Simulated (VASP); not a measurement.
VASP runs on InPS$_{4}$ (space group I-4) share one base input (PBEsol GGA, plane waves, VASP's PBE PAW potentials (set 64)) and change the settings named in each case.

### KPOINTS
```
Automatic mesh
0
Gamma
6 6 6
0 0 0
```

### INCAR
```
SYSTEM = InPS4
PREC = Accurate
ENCUT = 300
EDIFF = 1E-6
NELM = 100
ALGO = Normal
LREAL = .FALSE.
LASPH = .TRUE.
ISMEAR = -1
SIGMA = 0.05
GGA = PS
LMAXMIX = 4
LWAVE = .FALSE.
LCHARG = .FALSE.
ISIF = 2
```

### POSCAR
```
InPS4
1
   -2.8635900000     2.8635900000     4.5397050000
    2.8635900000    -2.8635900000     4.5397050000
    2.8635900000     2.8635900000    -4.5397050000
In P S
1 1 4
Direct
  0.0000000000   0.0000000000   0.0000000000
  0.7500000000   0.2500000000   0.5000000000
  0.1013300000   0.5636400000   0.9268900000
  0.4363600000   0.3632500000   0.5376900000
  0.6367500000   0.1744400000   0.0731100000
  0.8255600000   0.8986700000   0.4623100000
```

POTCAR, in this order: In_d P S (PBE.64 set). Program: vasp_std.

```tsv
change	E(σ→0) (eV/atom)	pressure (GPa)	largest force (eV/Å)	gap on the mesh (eV)
base run	-4.7559	-0.63	0.166	2.34
GGA removed, POTCAR In_d P S (LDA.64 set)	-5.0167	-2.41	0.075	2.22
GGA_COMPAT = .FALSE., LNONCOLLINEAR = .TRUE., LSORBIT = .TRUE., MAGMOM = 0.0 0.0 0.0 0.0 0.0 0.0 0.0 0.0 0.0 0.0 0.0 0.0 0.0 0.0 0.0 0.0 0.0 0.0, program vasp_ncl	-4.7622	-0.63	0.167	2.34
KPOINTS 4×4×4 Γ-centred mesh	-4.7558	-0.62	0.166	2.34
```
 Energies of different potentials or functionals have different zeros.  Unless said otherwise, spin-orbit coupling is left out; the row with it shows the same gap, 2.34 eV. At 300 eV the pressure can carry a Pulay error.

Left out are runs that ran out of time, are held back, or changed the cell or the kind of run, fixed moments of cells without a moment, rows past the twelfth, gaps on odd meshes, pressures of charged cells and columns that move by less than the noise.

The structure comes from a computed database's InPS4 entry (I-4); how it stands against other phases isn't given here. The cell was not relaxed at this level, forces remain on its atoms.
